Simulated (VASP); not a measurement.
GaN (wurtzite): the PBEsol gap over mesh and path against the volume, with shape and ions relaxed at each volume; PBEsol's own equilibrium is at 11.359 Å³/atom. VASP (PAW), 520 eV cut-off, 9×9×5 Γ-centred mesh, Gaussian smearing of 0.050 eV, potentials Ga_d N.  Fit the value as a straight line in ln V.

```json
[
 {"V (Å³/atom)": "9.996", "PBEsol gap over mesh and path (eV)": "2.740"},
 {"V (Å³/atom)": "10.336", "PBEsol gap over mesh and path (eV)": "2.522"},
 {"V (Å³/atom)": "10.677", "PBEsol gap over mesh and path (eV)": "2.310"},
 {"V (Å³/atom)": "11.018", "PBEsol gap over mesh and path (eV)": "2.103"},
 {"V (Å³/atom)": "11.359", "PBEsol gap over mesh and path (eV)": "1.901"},
 {"V (Å³/atom)": "11.7", "PBEsol gap over mesh and path (eV)": "1.706"}
]
```

Q: Fit the rows as the text says and predict the value at 12.04.

A: The slope against ln V is -6.57 eV, the volume deformation potential of this gap. The line misses the rows by up to 0.002 and gives 1.519 at 12.04. The run gave 1.518, -0.001 from the line.

Left out are failed runs and those whose mesh is unfit for this quantity.

The compound is GaN in the wurtzite structure.
